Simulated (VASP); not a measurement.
Input of a VASP 6.6.1 run:

INCAR

```
ALGO     = Fast           # electronic algorithm
EDIFF    = 1E-6           # SCF threshold, eV
ENCUT    = 520            # plane-wave cutoff, eV
GGA      = PE             # functional
ISIF     = 2              # what is computed and relaxed
ISMEAR   = 1              # smearing method
LASPH    = T              # aspherical terms in the spheres
LCHARG   = F              # write CHGCAR
LREAL    = F              # projectors in reciprocal space
LWAVE    = F              # write WAVECAR
NBANDS   = 25             # bands
NELM     = 60             # most SCF steps
PREC     = Accurate       # precision mode
SIGMA    = 0.15           # smearing width, eV
```

Contents of KPOINTS:

```
k-points
0
Gamma
  4 4 4
```

POSCAR

```
Na3IO
1.0
    4.7468480000      0.0000000000      0.0000000000
    0.0000000000      4.7468480000      0.0000000000
    0.0000000000      0.0000000000      4.7468480000
O I Na
1 1 3
Direct
    0.0000000000      0.0000000000      0.0000000000
    0.5000000000      0.5000000000      0.5000000000
    0.5000000000      0.0000000000      0.0000000000
    0.0000000000      0.5000000000      0.0000000000
    0.0000000000      0.0000000000      0.5000000000
```

Potentials or basis: VASP PAW PBE potentials, release 64 (O, I, Na_pv).

Command:

```sh
$ cat potpaw_PBE.64/O/POTCAR potpaw_PBE.64/I/POTCAR potpaw_PBE.64/Na_pv/POTCAR > POTCAR
$ mpirun -np 1 vasp_std > vasp.out
```

(1) What does it give for the band gap on the k mesh?

(2) Estimate the pressure.

Answers

(1) 1.96 eV, direct.

(2) -0.2 GPa.

Caveat: spin-orbit coupling is left out, which moves the levels of the heavy elements.

The PBE single point behind this (5 atoms in its input) took 15 s on one MPI rank of Intel Xeon 6975P-C (Granite Rapids). The host was shared with other jobs, which can slow a run.
